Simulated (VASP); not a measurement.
VSi (relaxed from the CsCl structure, space group Pm-3m): computed properties

The numbers are results of PBEsol GGA, VASP's PBE PAW potentials (set 64) (plane waves; VASP 6.6.1), not measurements.

```yaml
space_group: Pm-3m (221)
cell: a = 2.939 Å, b = 2.939 Å, c = 2.939 Å, α = 90.00°, β = 90.00°, γ = 90.00°
volume_per_atom: 12.69 Å³/atom
band gap (over mesh and band path): none (metal, semimetal or under 0.01 eV)
band_gap_with_spin_orbit_coupling: none (metallic)
density: 5.17 g/cm³
optical Γ-point spectrum: 324 (×3) cm⁻¹
C11: 82.8 GPa
C12: 239 GPa
C44: 43.3 GPa
```

```yaml
crystal:
  lattice:
    - [2.93884, 0.00000, 0.00000]
    - [0.00000, 2.93884, 0.00000]
    - [0.00000, 0.00000, 2.93884]
  atoms:
    - { symbol: V, position: [0.00000, 0.00000, 0.00000] }
    - { symbol: Si, position: [0.50000, 0.50000, 0.50000] }
```

Finite-difference elastic constants of metals are sensitive to mesh and smearing; shear constants can be off by tens of GPa.

The structure was generated: VSi was put into the CsCl type (Pm-3m), which need not be its known phase. It was relaxed first. Symmetry was kept, so the relaxation couldn't leave the cubic cell. With C11 below C12, that cell is mechanically unstable: a tetragonal or orthorhombic strain at fixed volume lowers its energy.
